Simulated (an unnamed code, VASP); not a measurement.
# Two plane-wave programs on InS3F4

```
In S F
1.0
     4.86984    0.00000    0.00000
     0.00000    4.86984    0.00000
     0.00000    0.00000    4.86984
In S F
1 3 4
Direct
  0.00000 0.00000 0.00000
  0.00000 0.50000 0.50000
  0.50000 0.00000 0.50000
  0.50000 0.50000 0.00000
  0.50000 0.50000 0.50000
  0.50000 0.00000 0.00000
  0.00000 0.00000 0.50000
  0.00000 0.50000 0.00000
```

Change from the starting cell: species swapped into the Mg3NiO4 type (Pm-3m, No. 221).

Alike in both runs: task relaxation of cell and atoms; functional PBE; k mesh 4 × 4 × 4; occupations gaussian, width 0.1 eV; no spin polarisation.

```csv
,VASP,unnamed code
version,VASP 6.6.1,unnamed code
potentials or method,"VASP PAW PBE potentials, release 64 (In_d, S, F)","scalar-relativistic, plane waves, PAW"
plane-wave cutoff (eV),600,420
valence electrons in the cell,59,59
```

```csv
,VASP,unnamed code,unnamed code less VASP
"gap on the k mesh at the Fermi level, each at its own relaxed structure (eV)",none,none,-
relaxed volume (Å³/atom),16.19,16.19,-0.001
relaxed cell length with the largest relative difference (Å),5.060,5.060,-0.0001
energy change over the relaxation (meV/atom),-44,-46,-2.3
```

A gap of «none» marks a metal or a gap that the smearing closes.

Caveats: an odd number of electrons without spin polarisation forces a metal; a magnetic or distorted state may lie lower.

Time and hardware:

- unnamed code: 11 s of wall time on 1 thread of an Intel Xeon 6975P-C (Granite Rapids), started by `dft run input.yaml --threads 1 --pin off --max-ram 2048MiB --backend cpu --events-out ev --progress --plain --runs-dir out`.

Each run was timed once on a host shared with other jobs, which can slow it. The unnamed code's time covers its whole relaxation, of 6 steps. The unnamed code was a development build. These times show the scale of the cost.
